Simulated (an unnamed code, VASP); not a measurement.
# Cross-check of Al2Si2O7 (aluminosilicate glass) between VASP and the unnamed code, part 2 of 2

One calculation is typed for both programs; each brings its own data sets. How far apart do they land? Of the first pair: The structure shown is the start of the unnamed-code relaxation below; VASP solves that cell, so the two are compared at the walk's first step.

VASP 6.6.1 and the unnamed code.

So far. Step 3 (VASP: single point, PBE, start cell, pair 1): The run ends at a pressure of 11.85 GPa, with forces up to 4.1 eV/Å.

## Step 6: VASP: single point, PBE, relaxed cell, pair 2

Level of this step: PBE; plane waves and PAW (Si, Al, O) (VASP).

The same cell, functional, mesh and smearing now go to VASP, with its own data sets.

File INCAR:

```
SYSTEM = Al2Si2O7
PREC = Accurate
ENCUT = 600
EDIFF = 1E-06
NELM = 120
ISMEAR = -1
SIGMA = 0.05
LREAL = Auto
ALGO = Normal
GGA = PE
NBANDS = 108
LORBIT = 11
LWAVE = .FALSE.
LCHARG = .FALSE.
ISIF = 2
LASPH = .TRUE.
GGA_COMPAT = .FALSE.
EFERMI = MIDGAP
KPAR = 4
```

File POSCAR:

```
Al2Si2O7
1.0
    7.8515421728      0.1263308957     -0.4638417396
    0.1263308957      7.5104613763      0.0900451311
   -0.4638417396      0.0900451311      7.6052732151
Si Al O
6 6 21
Direct
    0.9740002248      0.5199096030      0.1777422447
    0.6941727025      0.4743784114      0.4285289545
    0.5312938124      0.8080114761      0.5357577887
    0.8986105331      0.9370680135      0.2375940450
    0.3187077792      0.7020833762      0.8278672583
    0.6538800557      0.1438438083      0.6857007592
    0.3386011420      0.2932087115      0.3084518320
    0.3160337252      0.2837007446      0.7503107165
    0.0238679169      0.9844796037      0.6653266296
    0.9848081119      0.2018639157      0.9466747075
    0.4977442898      0.0089346521      0.0530603397
    0.3532273974      0.6463651292      0.2211206829
    0.3628113437      0.1528551111      0.1418004357
    0.9261762729      0.4209406928      0.9931712859
    0.6951880747      0.9550528299      0.1646482910
    0.3665397559      0.7891421133      0.3930992935
    0.3810772004      0.7844479538      0.0316695655
    0.5964709598      0.0101472802      0.5296153753
    0.5126228793      0.4632802473      0.2898309427
    0.1339467672      0.1638437271      0.7887320268
    0.6886792665      0.3368676260      0.5968200509
    0.6933611756      0.6757652062      0.5013908114
    0.8641137294      0.4367287733      0.3310843186
    0.5158589937      0.1464975727      0.8378588167
    0.9593915366      0.7344369416      0.1775133699
    0.1885129777      0.4841426037      0.2296998114
    0.3256689415      0.2694406527      0.5282861187
    0.3175847912      0.4891907251      0.8523291981
    0.1392099422      0.7938267509      0.7475460296
    0.9450069697      0.9675728119      0.4477689384
    0.4839839652      0.7658675444      0.7340614129
    0.8407107421      0.0702273526      0.7876537325
    0.0086120237      0.0766950379      0.1380882157
```

File KPOINTS:

```
Automatic mesh
0
Gamma
2 2 2
0 0 0
```

Potentials, in the order of the species: Si, Al and O (PBE family, release 64).

Run with:

```
mpirun -np 4 vasp_std
```

The program printed:

```text
[... set-up lines as in an earlier step ...]
 entering main loop
       N       E                     dE             d eps       ncg     rms          rms(c)
DAV:   1     0.114523040572E+04    0.11452E+04   -0.92252E+04  1728   0.159E+03
DAV:   2    -0.186284621080E+03   -0.13315E+04   -0.12977E+04  2132   0.340E+02
DAV:   3    -0.286149529518E+03   -0.99865E+02   -0.99387E+02  2056   0.991E+01
DAV:   4    -0.287759292379E+03   -0.16098E+01   -0.16050E+01  2104   0.135E+01
[...]
DAV:  15    -0.250958517651E+03    0.64057E-05   -0.66158E-05  1984   0.353E-02    0.188E-02
DAV:  16    -0.250958517387E+03    0.26446E-06   -0.15050E-05  1952   0.147E-02    0.648E-03
DAV:  17    -0.250958517191E+03    0.19617E-06   -0.38287E-06  1992   0.861E-03
   1 F= -.25095852E+03 E0= -.25095852E+03  d E =-.656060E-18
```

Parts of OUTCAR (step 6):

```text
  Total       -0.5084407     -0.5935886     -0.4915936      0.0275709      0.1079387     -0.0801467
  in kB       -1.8237791     -2.1292048     -1.7633485      0.0988969      0.3871765     -0.2874867
  external PRESSURE =      -1.9054441 kB  Pullay stress =       0.0000000 kB

 POSITION                                       TOTAL-FORCE (eV/Angst)
 -----------------------------------------------------------------------------------
      7.63064      4.04381      0.94681         0.016080     -0.001459      0.021821
      5.31149      3.68908      2.97981         0.036201     -0.038232      0.017701
      4.02505      6.18390      3.90091         0.049187      0.032553      0.010600
      7.06365      7.17273      1.47453         0.005129     -0.030646      0.007207
      2.20704      5.38778      6.21155         0.012594      0.010844      0.031731
      4.83408      1.22468      4.92460         0.006571      0.033370     -0.004548
      2.55251      2.27268      2.21521        -0.015040      0.025892     -0.010432
      2.16917      2.23821      5.58527        -0.016335     -0.009961      0.026728
      0.00316      7.45682      5.13757        -0.014537     -0.014983      0.005855
      7.31866      1.72575      6.76110         0.007102      0.001647     -0.008618
      3.88458      0.13476      0.17347         0.001873     -0.009137     -0.003559
      2.75247      4.91903      1.57604        -0.015694     -0.007323     -0.013732
      2.80217      1.20662      0.92391         0.005541     -0.003918     -0.002850
      6.86442      3.36789      7.16164        -0.002831     -0.038068     -0.040117
[...]
-----------------------------------------------------------------------------------
    total drift:                                0.004276      0.011741      0.003471

  FREE ENERGIE OF THE ION-ELECTRON SYSTEM (eV)
  ---------------------------------------------------
  free  energy   TOTEN  =      -250.9585171905 eV

  energy  without entropy=     -250.9585171905  energy(sigma->0) =     -250.95851719

[... 1 part as in an earlier step ...]

[... 2 further parts left out ...]
[key lines of the parts left out:]
E-fermi :   3.5480
```

The run ends at a pressure of -0.19 GPa, with forces up to 0.060 eV/Å.

## Step 7: Comparison

What differs besides the data sets and the points named for the pairs above, as far as they apply: the cutoff is 420 eV in the unnamed code and 600 eV in VASP (PREC = Accurate, projectors in real space); the unnamed code's pressure holds a Pulay correction, VASP's none. Total energies have different zeros and are not compared.

Compared:

```csv
quantity,unnamed code,VASP,difference
pressure (GPa),0.00,-0.19,+0.19
gap on the k mesh (eV),4.136,4.120,+0.016
```

The largest component of a force difference here is 50 meV/Å. A gap on the mesh is an upper bound, since the band edges may lie between its points.

## Step 8: Outcome

```json
{"r.m.s. force difference (single point, PBE, start cell, pair 1)": "1.5 % of the r.m.s. force", "r.m.s. force difference (single point, PBE, relaxed cell, pair 2)": "19 meV/Å"}
```

In words: The r.m.s. force difference is 19 meV/Å (single point, PBE, relaxed cell, pair 2), beyond the 12 meV/Å picked in this series as the mark of a large difference. What causes the difference of the single point, PBE, relaxed cell, pair 2 pair stays open here. Such differences can come from data sets, numerical settings and the points named under the comparisons, not from the functional's error against experiment.

[Lines on the potential files, build, host, timing and source positions are cut from VASP's logs without a mark.]

[Logs are printed without paths, hosts, clocks, repeated set-up lines and the standing remarks that a program may print on its own settings, such as how far it seeks lower states.]

[Hosts, paths, dates, database ids (printed as entryN), source tags and the programs' standing remarks are cut or masked in the printed files.]

[VASP runs that did not converge can be left out without a line of their own.]
